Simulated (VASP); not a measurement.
Calculation: PBE GGA with D4 dispersion, VASP's PBE PAW potentials (set 64) (plane waves; VASP).

VASP input:

### POSCAR
```
Sr
2.9597570
  0.0000000000   0.9999999663   0.9999999663
  0.9999999663   0.0000000000   0.9999999663
  0.9999999663   0.9999999663   0.0000000000
Sr
1
Cart
  0.9999999663   0.0000000000   0.9999999663
```

KPOINTS:
```
Automatic mesh
0
Gamma
8 8 8
0 0 0
```

INCAR:
```
SYSTEM = Sr
PREC = Accurate
ENCUT = 520
EDIFF = 1E-7
NELM = 100
ALGO = Normal
LREAL = .FALSE.
LASPH = .TRUE.
ISMEAR = 0
SIGMA = 0.05
GGA = PE
IVDW = 13
LMAXMIX = 4
LWAVE = .FALSE.
LCHARG = .FALSE.
ISIF = 2
```

POTCAR, in this order: Sr_sv (PBE.64 set). Program: vasp_std.

What VASP printed:

**OSZICAR**
```
       N       E                     dE             d eps       ncg     rms          rms(c)
DAV:   1     0.358398611243E+02    0.35840E+02   -0.48979E+03   522   0.964E+02
DAV:   2    -0.249532243404E+00   -0.36089E+02   -0.35776E+02   590   0.166E+02
DAV:   3    -0.160395635904E+01   -0.13544E+01   -0.13496E+01   787   0.268E+01
DAV:   4    -0.163802562053E+01   -0.34069E-01   -0.34062E-01   764   0.401E+00
DAV:   5    -0.163869934573E+01   -0.67373E-03   -0.67367E-03   801   0.330E-01    0.114E+01
DAV:   6    -0.163814224823E+01    0.55710E-03   -0.58594E-03   676   0.107E+00    0.650E+00
DAV:   7    -0.163773561718E+01    0.40663E-03   -0.10795E-02   574   0.143E+00    0.277E-01
DAV:   8    -0.163773892652E+01   -0.33093E-05   -0.17075E-03   806   0.251E-01    0.120E-01
DAV:   9    -0.163775522800E+01   -0.16301E-04   -0.20040E-05   662   0.499E-02    0.356E-02
DAV:  10    -0.163776775029E+01   -0.12522E-04   -0.91678E-06   635   0.334E-02    0.259E-02
DAV:  11    -0.163776720501E+01    0.54528E-06   -0.41084E-07   796   0.632E-03    0.978E-03
DAV:  12    -0.163776649969E+01    0.70532E-06   -0.27240E-07   634   0.445E-03    0.284E-03
DAV:  13    -0.163776662499E+01   -0.12531E-06   -0.12154E-08   338   0.113E-03    0.235E-04
DAV:  14    -0.163776663779E+01   -0.12800E-07   -0.23168E-09   330   0.355E-04
   1 F= -.17310806E+01 E0= -.17305220E+01  d E =-.111716E-02
```

OUTCAR:
```
------------------------ aborting loop because EDIFF is reached ----------------------------------------
  Edisp (eV):   -0.09331
  FORCE on cell =-STRESS in cart. coord.  units (eV):
  Direction    XX          YY          ZZ          XY          YZ          ZX
  --------------------------------------------------------------------------------------
  Total       0.12453     0.12453     0.12453    -0.00000    -0.00000     0.00000
  in kB       3.84759     3.84759     3.84759    -0.00000    -0.00000     0.00000
  external pressure =        3.85 kB  Pullay stress =        0.00 kB
  volume of cell :       51.86
      direct lattice vectors                 reciprocal lattice vectors
     0.000000000  2.959756900  2.959756900    -0.168932793  0.168932793  0.168932793
     2.959756900  0.000000000  2.959756900     0.168932793 -0.168932793  0.168932793
     2.959756900  2.959756900  0.000000000     0.168932793  0.168932793 -0.168932793
 POSITION                                       TOTAL-FORCE (eV/Angst)
 -----------------------------------------------------------------------------------
      0.00000      0.00000      0.00000        -0.000000     -0.000000     -0.000000
 -----------------------------------------------------------------------------------
    total drift:                                0.000000      0.000000      0.000000
  FREE ENERGIE OF THE ION-ELECTRON SYSTEM (eV)
  ---------------------------------------------------
  free  energy   TOTEN  =        -1.7310806153 eV

  energy  without entropy=       -1.7299634591  energy(sigma->0) =       -1.73052204
```
(Selected blocks of OUTCAR.)

The compound is Sr in the fcc structure. This cell is one point of a volume scan, at 0.97 of the reference volume.
